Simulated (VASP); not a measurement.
# HfBrN in VASP: further runs

Runs on HfBrN. Level: PBE. Tasks: single point.

Everything below comes from runs of VASP 6.6.1. Logs are shortened: lines on timing, memory, paths and dates and some standing lists are left out, and cuts for length are marked.

**1. The structure**

The cell holds a slab with vacuum, 12 atoms: a = 4.160 Å, b = 3.601 Å, c = 29.954 Å, α = 90.00°, β = 90.00°, γ = 89.99°.

The cell was built by a generator and needn't be a form met in nature.

**2. Single point, PBE**

File INCAR:

```
  PREC = Accurate
  ENCUT = 520
  EDIFF = 1E-7
  ISMEAR = -1
  SIGMA = 0.1
  LREAL = False
  LASPH = True
  NELM = 100
  ALGO = Fast
  ISIF = 2
  LWAVE = False
  LCHARG = False
  GGA = PE
  NBANDS = 56
```

File KPOINTS:

```
Automatic mesh
0
Gamma
  4 4 1
```

File POSCAR:

```
HfBrN
1.0
    4.1596900000      0.0000000000      0.0000000000
    0.0005600000      3.6009330000      0.0000000000
    0.0000000000      0.0000000000     29.9539776800
Br N Hf
4 4 4
Direct
    0.2334795666      0.2631815143      0.4520558887
    0.2010516687      0.1828292834      0.7432012282
    0.7849729069      0.7143729139      0.2554446051
    0.7022237021      0.7858724392      0.5487363039
    0.2195064991      0.2750192797      0.3392618873
    0.2612197268      0.2337760797      0.6419902627
    0.7463017779      0.7856380555      0.3615786229
    0.7554688326      0.7515210641      0.6602460351
    0.2623442314      0.7791500147      0.3770534291
    0.2486507336      0.7339819986      0.6783226327
    0.7435746554      0.2927530171      0.3248073796
    0.7518827952      0.2404565706      0.6200603539
```

Potentials or basis: VASP PAW PBE potentials, release 64 (Br, N, Hf_pv).

Command:

```console
cat potpaw_PBE.64/Br/POTCAR potpaw_PBE.64/N/POTCAR potpaw_PBE.64/Hf_pv/POTCAR > POTCAR
mpirun -np 1 vasp_std > vasp.out
```

OUTCAR:

```text
PREC = Accurate
   ENCUT = 520
   EDIFF = 1E-7
   ISMEAR = -1
   LREAL = False
   LASPH = True
   NELM = 100
   ISIF = 2
   GGA = PE

 ion  position               nearest neighbor table
   1  0.233  0.263  0.452-   9 2.85   9 2.92
   2  0.201  0.183  0.743-  10 2.54  10 2.78
   3  0.785  0.714  0.255-  11 2.58  11 2.95
   4  0.702  0.786  0.549-  12 2.70  12 2.91
   5  0.220  0.275  0.339-  11 2.03   9 2.12   9 2.15  11 2.22
   6  0.261  0.234  0.642-  10 2.10  10 2.11  12 2.14  12 2.22
   7  0.746  0.786  0.362-   9 2.07  11 2.09  11 2.13   9 2.20
   8  0.755  0.752  0.660-  10 2.12  12 2.13  10 2.18  12 2.20
   9  0.262  0.779  0.377-   7 2.07   5 2.12   5 2.15   7 2.20   1 2.85   1 2.92  11 3.09  11 3.14
                            11 3.19  11 3.24
  10  0.249  0.734  0.678-   6 2.10   6 2.11   8 2.12   8 2.18   2 2.54   2 2.78  12 3.24  12 3.25
                            12 3.26  12 3.28
  11  0.744  0.293  0.325-   5 2.03   7 2.09   7 2.13   5 2.22   3 2.58   3 2.95   9 3.09   9 3.14
                             9 3.19   9 3.24
  12  0.752  0.240  0.620-   8 2.13   6 2.14   8 2.20   6 2.22   4 2.70   4 2.91  10 3.24  10 3.25
                            10 3.26  10 3.28

  LATTYP: Found a simple monoclinic cell.
 ALAT       =     3.6009330435
 B/A-ratio  =     8.3183934046
 C/A-ratio  =     1.1551700489
 COS(beta)  =    -0.0001555152

  Lattice vectors:

 A1 = (   0.0005600000,   3.6009330000,   0.0000000000)
 A2 = (   0.0000000000,   0.0000000000, -29.9539776800)
 A3 = (  -4.1596900000,   0.0000000000,   0.0000000000)

Analysis of symmetry for initial positions (statically):
=====================================================================
 Subroutine PRICEL returns:
 Original cell was already a primitive cell.

 Routine SETGRP: Setting up the symmetry group for a
 simple monoclinic supercell.

 Subroutine GETGRP returns: Found  1 space group operations
 (whereof  1 operations were pure point group operations)
 out of a pool of  4 trial point group operations.

The static configuration has the point symmetry C_1 .

Analysis of symmetry for dynamics (positions and initial velocities):
=====================================================================
 Subroutine PRICEL returns:
 Original cell was already a primitive cell.

 Routine SETGRP: Setting up the symmetry group for a
 simple monoclinic supercell.

 Subroutine GETGRP returns: Found  1 space group operations
 (whereof  1 operations were pure point group operations)
 out of a pool of  4 trial point group operations.

The dynamic configuration has the point symmetry C_1 .

 Subroutine INISYM returns: Found  1 space group operations
 (whereof  1 operations are pure point group operations),
 and found     1 'primitive' translations

----------------------------------------------------------------------------------------

                                     Primitive cell

  volume of cell :     448.6736

  direct lattice vectors                    reciprocal lattice vectors
     4.159690000  0.000000000  0.000000000     0.240402530 -0.000037386  0.000000000
     0.000560000  3.600933000  0.000000000     0.000000000  0.277705806  0.000000000
     0.000000000  0.000000000 29.953977680     0.000000000  0.000000000  0.033384548

  length of vectors
     4.159690000  3.600933044 29.953977680     0.240402533  0.277705806  0.033384548

  position of ions in fractional coordinates (direct lattice)
     0.233479567  0.263181514  0.452055889
     0.201051669  0.182829283  0.743201228
     0.784972907  0.714372914  0.255444605
     0.702223702  0.785872439  0.548736304
     0.219506499  0.275019280  0.339261887
     0.261219727  0.233776080  0.641990263
     0.746301778  0.785638056  0.361578623
     0.755468833  0.751521064  0.660246035
     0.262344231  0.779150015  0.377053429
     0.248650734  0.733981999  0.678322633
     0.743574655  0.292753017  0.324807380
     0.751882795  0.240456571  0.620060354

  ion indices of the primitive-cell ions
   primitive index   ion index
                 1           1
                 2           2
                 3           3
                 4           4
                 5           5
                 6           6
                 7           7
                 8           8
                 9           9
                10          10
                11          11
                12          12

----------------------------------------------------------------------------------------

 KPOINTS: Automatic mesh

Automatic generation of k-mesh.
 Grid dimensions read from file:
 generate k-points for:    4    4    1

 Generating k-lattice:

  Cartesian coordinates                     Fractional coordinates (reciprocal lattice)
     0.060100632 -0.000009347  0.000000000     0.250000000  0.000000000  0.000000000
     0.000000000  0.069426451  0.000000000     0.000000000  0.250000000  0.000000000
     0.000000000  0.000000000  0.033384548     0.000000000  0.000000000  1.000000000

  Length of vectors
     0.060100633  0.069426451  0.033384548

  Shift w.r.t. Gamma in fractional coordinates (k-lattice)
     0.000000000  0.000000000  0.000000000

 Subroutine IBZKPT returns following result:
 ===========================================

 Found     10 irreducible k-points:

 Following reciprocal coordinates:
            Coordinates               Weight
  0.000000  0.000000  0.000000      1.000000
  0.250000  0.000000  0.000000      2.000000
  0.500000  0.000000  0.000000      1.000000
  0.000000  0.250000  0.000000      2.000000
  0.250000  0.250000  0.000000      2.000000
  0.500000  0.250000  0.000000      2.000000
 -0.250000  0.250000  0.000000      2.000000
  0.000000  0.500000  0.000000      1.000000
  0.250000  0.500000  0.000000      2.000000
  0.500000  0.500000  0.000000      1.000000
   k-points           NKPTS =     10   k-points in BZ     NKDIM =     10   number of bands    NBANDS=     56
   number of dos      NEDOS =    301   number of ions     NIONS =     12
   total plane-waves  NPLWV = 200704
   dimension x,y,z NGX =    32 NGY =   28 NGZ =  224
   dimension x,y,z NGXF=    64 NGYF=   56 NGZF=  448
   ions per type =               4   4   4
   NGX,Y,Z   is equivalent  to a cutoff of  12.79, 12.93, 12.43 a.u.
   NGXF,Y,Z  is equivalent  to a cutoff of  25.58, 25.85, 24.86 a.u.
 SYSTEM =  unknown system
   PREC   = accura    normal or accurate (medium, high low for compatibility)
   ISTART =      0    job   : 0-new  1-cont  2-samecut
   ICHARG =      2    charge: 1-file 2-atom 10-const
   ISPIN  =      1    spin polarized calculation?
   LNONCOLLINEAR =      F non collinear calculations
   LSORBIT =      F    spin-orbit coupling
   LASPH  =      T    aspherical Exc in radial PAW
   ENCUT  =  520.0 eV  38.22 Ry    6.18 a.u.   7.73  6.70 55.69*2*pi/ulx,y,z
   NELM   =    100;   NELMIN=  2; NELMDL= -5     # of ELM steps
   EDIFF  = 0.1E-06   stopping-criterion for ELM
   LREAL  =      F    real-space projection
   EDIFFG = 0.1E-05   stopping-criterion for IOM
   NSW    =      0    number of steps for IOM
   IBRION =     -1    ionic relax: 0-MD 1-quasi-New 2-CG
   NFREE  =      0    steps in history (QN), initial steepest desc. (CG)
   ISIF   =      2    stress and relaxation
   ISYM   =      2    0-nonsym 1-usesym 2-fastsym
   POTIM  = 0.5000    time-step for ionic-motion
   TEBEG  =    0.0;   TEEND  =   0.0 temperature during run
   PSTRESS=    0.0 pullay stress
   NELECT =      88.0000    total number of electrons
   NUPDOWN=      -1.0000    fix difference up-down
   EMIN   =  10.00;   EMAX   =-10.00  energy-range for DOS
   EFERMI =   0.00;   METHOD = LEGACY
   ISMEAR =    -1;   SIGMA  =   0.10  broadening in eV -4-tet -1-fermi 0-gaus
   EFERMI_NEDOS =   21; number of points for ismear=-14 and -15
   IALGO  =     68    algorithm
   IMIX   =      4    mixing-type and parameters
     AMIX     =   0.40;   BMIX     =  1.00
     AMIX_MAG =   1.60;   BMIX_MAG =  1.00
  volume/ion in A,a.u.               =      37.39       252.32
  Fermi-wavevector in a.u.,A,eV,Ry     =   0.951172  1.797454 12.309564  0.904727
  Thomas-Fermi vector in A             =   2.079617
   LORBIT       =      0    0 simple, 1 ext, 2 COOP (PROOUT), +10 PAW based schemes
   GGA     = PE    functional components
   LHFCALC =     F    Hartree Fock is set to
   AEXX    =    0.0000 exact exchange contribution
   IVDW    =     0    specifies the selected vdW correction
   LEPSILON=     F    determine dielectric tensor
   LRPA    =     F    only Hartree local field effects (RPA)
 non-spin polarized calculation
 RMM-DIIS sequential band-by-band and
  energy-cutoff  :      520.00
  volume of cell :      448.67
 maximum number of plane-waves:     12141
 NGX is ok and might be reduce to    32
   NGX = 15   NGY = 13   NGZ =111

 number of electron      88.0000004 magnetization

 Free energy of the ion-electron system (eV)
  ---------------------------------------------------
  ext. energy  EPLUGINS =         0.00000000
  ---------------------------------------------------
  free energy    TOTEN  =       -99.29526445 eV

  energy without entropy =      -99.29475151  energy(sigma->0) =      -99.29500798

 E-fermi :  -0.7096     XC(G=0):  -5.6305

 val. band max:       -1.2912305774   @ k =   0.0000   0.0000   0.0000
 cond. band min:      -0.1288226107   @ k =   0.0000   0.0000   0.0000
 fundamental gap:      1.1624079667
 Fermi energy:        -0.7096162858

 k-point     1 :       0.0000    0.0000    0.0000
  band No.  band energies     occupation
      1     -32.3022      2.00000
      2     -32.2488      2.00000
      3     -32.1320      2.00000
      4     -32.0338      2.00000
      5     -31.8390      2.00000
      6     -31.8366      2.00000
[... 579 lines left out ...]
     55       3.5970      0.00000
     56       3.7118      0.00000

------------------------ aborting loop because EDIFF is reached ----------------------------------------

  FORCE on cell =-STRESS in cart. coord.  units (eV):
  Direction    XX          YY          ZZ          XY          YZ          ZX
  --------------------------------------------------------------------------------------
  -------------------------------------------------------------------------------------
  Total        0.8246586      0.7786876      2.6711916     -0.2026071      1.1902756     -0.8529856
  in kB        2.9447894      2.7806310      9.5386104     -0.7234938      4.2503786     -3.0459429
  external PRESSURE =       5.0880103 kB  Pullay stress =       0.0000000 kB

 VOLUME and BASIS-vectors are now :
 -----------------------------------------------------------------------------
  energy-cutoff  :      520.00
  volume of cell :      448.67
      direct lattice vectors                 reciprocal lattice vectors
     4.159690000  0.000000000  0.000000000     0.240402530 -0.000037386  0.000000000
     0.000560000  3.600933000  0.000000000     0.000000000  0.277705806  0.000000000
     0.000000000  0.000000000 29.953977680     0.000000000  0.000000000  0.033384548

 POSITION                                       TOTAL-FORCE (eV/Angst)
 -----------------------------------------------------------------------------------
      0.97135      0.94770     13.54087         0.116694      0.040426     -1.199932
      0.83642      0.65836     22.26183         0.026821      0.731298      1.692299
      3.26564      2.57241      7.65158        -0.176831      0.515224     -0.528571
      2.92147      2.82987     16.43683         0.176266     -0.193817      0.447810
      0.91323      0.99033     10.16224         2.090029      0.209665      0.569449
      1.08672      0.84181     19.23016        -0.387458      0.197219     -1.309928
      3.10482      2.82903     10.83072        -0.407348     -0.454938      0.216205
      3.14294      2.70618     19.77699        -0.072430     -0.504510     -0.712048
      1.09171      2.80567     11.29425        -1.372791      0.199142      1.868162
      1.03472      2.64302     20.31846         0.303662     -0.201942     -0.960569
      3.09320      1.05418      9.72927        -0.263031     -0.500701     -1.029640
      3.12773      0.86587     18.57327        -0.033583     -0.037066      0.946764
 -----------------------------------------------------------------------------------
    total drift:                               -0.000067     -0.000195     -0.000066

  FREE ENERGIE OF THE ION-ELECTRON SYSTEM (eV)
  ---------------------------------------------------
  free  energy   TOTEN  =       -99.2952644469 eV

  energy  without entropy=      -99.2947515130  energy(sigma->0) =      -99.29500798
```

Wall time 5.3 min (1 thread of Intel Xeon 6975P-C (Granite Rapids), shared host); peak memory 0.58 GiB.

Results:

* Free energy: -99.2953 eV
* Largest force: 2.327 eV/Å
* Band gap on the k mesh: 1.16 eV, direct

Forces in eV/Å, atoms in the order of the input:
```
Br   0.117  0.040 -1.200
Br   0.027  0.731  1.692
Br  -0.177  0.515 -0.529
Br   0.176 -0.194  0.448
N    2.090  0.210  0.569
N   -0.387  0.197 -1.310
N   -0.407 -0.455  0.216
N   -0.072 -0.505 -0.712
Hf  -1.373  0.199  1.868
Hf   0.304 -0.202 -0.961
Hf  -0.263 -0.501 -1.030
Hf  -0.034 -0.037  0.947
```

Caveat: the k mesh is coarse (spacing up to 0.44 Å⁻¹), so the values aren't converged; spin-orbit coupling is left out, which moves the levels of the heavy elements. A hybrid or GW would open this gap; PBE tends to underestimate it.

**3. Single point, PBE**

File INCAR:

```
ALGO = Fast
EDIFF = 1E-6
ENCUT = 520
GGA = PE
ISIF = 2
ISMEAR = -1
LASPH = True
LCHARG = True
LELF = True
LREAL = False
LVHAR = True
LWAVE = False
NBANDS = 56
NELM = 100
PREC = Accurate
SIGMA = 0.1
```

File KPOINTS:

```
k-points
0
Gamma
  4 4 1
```

File POSCAR:

```
HfBrN
1.0
    4.1596900000      0.0000000000      0.0000000000
    0.0005600000      3.6009330000      0.0000000000
    0.0000000000      0.0000000000     29.9539776800
Br N Hf
4 4 4
Direct
    0.2044036445      0.2896496547      0.4480160246
    0.1523118497      0.1462890312      0.7468681535
    0.8172431039      0.6786305105      0.2530365109
    0.6647006453      0.8167369401      0.5495922503
    0.3021042849      0.2961199223      0.3407382855
    0.2472210144      0.2164619558      0.6387251538
    0.7845217702      0.7975671861      0.3596814124
    0.7500411567      0.7166087234      0.6587087435
    0.2624059490      0.7957104450      0.3758396671
    0.2508487148      0.7091239965      0.6780055129
    0.7475425562      0.3280438709      0.3240211402
    0.7748863182      0.2216628302      0.6236492261
```

Potentials or basis: VASP PAW PBE potentials, release 64 (Br, N, Hf_pv).

Command:

```console
cat potpaw_PBE.64/Br/POTCAR potpaw_PBE.64/N/POTCAR potpaw_PBE.64/Hf_pv/POTCAR > POTCAR
mpirun -np 1 vasp_std > vasp.out
```

Wall time 4.8 min (1 thread of Intel Xeon 6975P-C (Granite Rapids), shared host); peak memory 0.6 GiB.

It converged, with:

```
Free energy            : -98.8507 eV
Largest force          : 3.616 eV/Å
Band gap on the k mesh : 1.97 eV, direct
```

Forces in eV/Å, atoms in the order of the input:
```
Br   0.238  0.047 -0.619
Br   0.258  0.471  0.266
Br  -0.087  0.743 -0.968
Br   0.428 -0.236  0.710
N   -2.929  0.004  0.048
N    0.917 -0.241  1.035
N   -0.698  0.461  0.342
N    0.062  0.315  1.030
Hf   0.460  0.458  2.190
Hf   0.146  0.251 -0.545
Hf   3.005 -1.707 -1.065
Hf  -1.800 -0.566 -2.424
```

Levels at points of the mesh, in eV from the valence-band top:
| k point | band 41 | band 42 | band 43 | band 44 | band 45 | band 46 | band 47 | band 48 |
| --- | --- | --- | --- | --- | --- | --- | --- | --- |
| (0.00, 0.00, 0.00) | -0.34 | -0.12 | -0.10 | 0.00 | 1.97 | 2.35 | 3.19 | 3.64 |
| (0.50, 0.00, 0.00) | -0.99 | -0.38 | -0.32 | -0.08 | 3.13 | 3.62 | 3.77 | 3.91 |
| (0.00, 0.50, 0.00) | -1.02 | -0.71 | -0.35 | -0.27 | 3.35 | 3.51 | 3.67 | 3.94 |
| (0.50, 0.50, 0.00) | -1.33 | -1.09 | -0.98 | -0.89 | 3.05 | 3.28 | 3.49 | 3.67 |

Caveat: the k mesh is coarse (spacing up to 0.44 Å⁻¹), so the values aren't converged; spin-orbit coupling is left out, which moves the levels of the heavy elements.

**4. Single point, PBE**

File INCAR:

```
SYSTEM = HfBrN
  ALGO = Fast
  EDIFF = 1E-6
  ENCUT = 520
  GGA = PE
  ISIF = 2
  ISMEAR = -1
  LASPH = .True.
  LCHARG = .True.
  LELF = .True.
  LREAL = .False.
  LVHAR = .True.
  LWAVE = .False.
  NBANDS = 56
  NELM = 100
  PREC = Accurate
  SIGMA = 0.1
```

File KPOINTS:

```
k-points
0
Gamma
  4 4 1
  0 0 0
```

File POSCAR:

```
HfBrN
1.0
    4.1596900000      0.0000000000      0.0000000000
    0.0005600000      3.6009330000      0.0000000000
    0.0000000000      0.0000000000     29.9539776800
Br N Hf
4 4 4
Direct
    0.1819268738      0.3153610467      0.4428740697
    0.1123049093      0.1239137190      0.7514019754
    0.8450500459      0.6620972953      0.2481962189
    0.6381160523      0.8393541341      0.5521087776
    0.2251719176      0.3189751101      0.3384623274
    0.2792324712      0.1830036827      0.6420457812
    0.7377571773      0.8175844982      0.3631840858
    0.7641680758      0.7012443719      0.6649456113
    0.2628885228      0.8165008902      0.3773777600
    0.2550717797      0.6883371615      0.6776960381
    0.7681579474      0.3465496303      0.3221961071
    0.7830774251      0.1994030436      0.6247118229
```

Command:

```console
cat potpaw_PBE.64/Br/POTCAR potpaw_PBE.64/N/POTCAR potpaw_PBE.64/Hf_pv/POTCAR > POTCAR
mpirun -np 1 vasp_std > vasp.out
```

It took 4.8 min on 1 thread of Intel Xeon 6975P-C (Granite Rapids), shared host; peak memory 0.59 GiB.

It converged, with:

| Item | Value |
| --- | --- |
| Free energy | -98.6134 eV |
| Largest force | 3.000 eV/Å |
| Band gap on the k mesh | 1.49 eV, direct |

Forces in eV/Å, atoms in the order of the input:
```
Br   0.165  0.039  0.895
Br   0.666  0.135 -0.844
Br  -0.254  0.554 -0.284
Br   0.516 -0.416  0.165
N    2.308 -0.116  0.438
N   -0.762  0.621 -0.521
N    0.721 -0.080 -1.148
N    0.122 -0.149 -1.660
Hf  -1.274  0.354 -0.040
Hf   0.574  0.307  2.928
Hf  -1.671 -0.748  0.100
Hf  -1.111 -0.501 -0.031
```

Levels at points of the mesh, in eV from the valence-band top:
```tsv
k point	band 42	band 43	band 44	band 45	band 46	band 47
(0.00, 0.00, 0.00)	-0.37	-0.29	0.00	1.49	2.38	2.90
(0.50, 0.00, 0.00)	-0.87	-0.50	-0.28	3.06	3.16	3.41
(0.00, 0.50, 0.00)	-1.03	-0.75	-0.38	2.64	3.22	3.50
(0.50, 0.50, 0.00)	-1.38	-1.07	-1.01	2.59	3.30	3.48
```

Caveat: the k mesh is coarse (spacing up to 0.44 Å⁻¹), so the values aren't converged; spin-orbit coupling is left out, which moves the levels of the heavy elements.
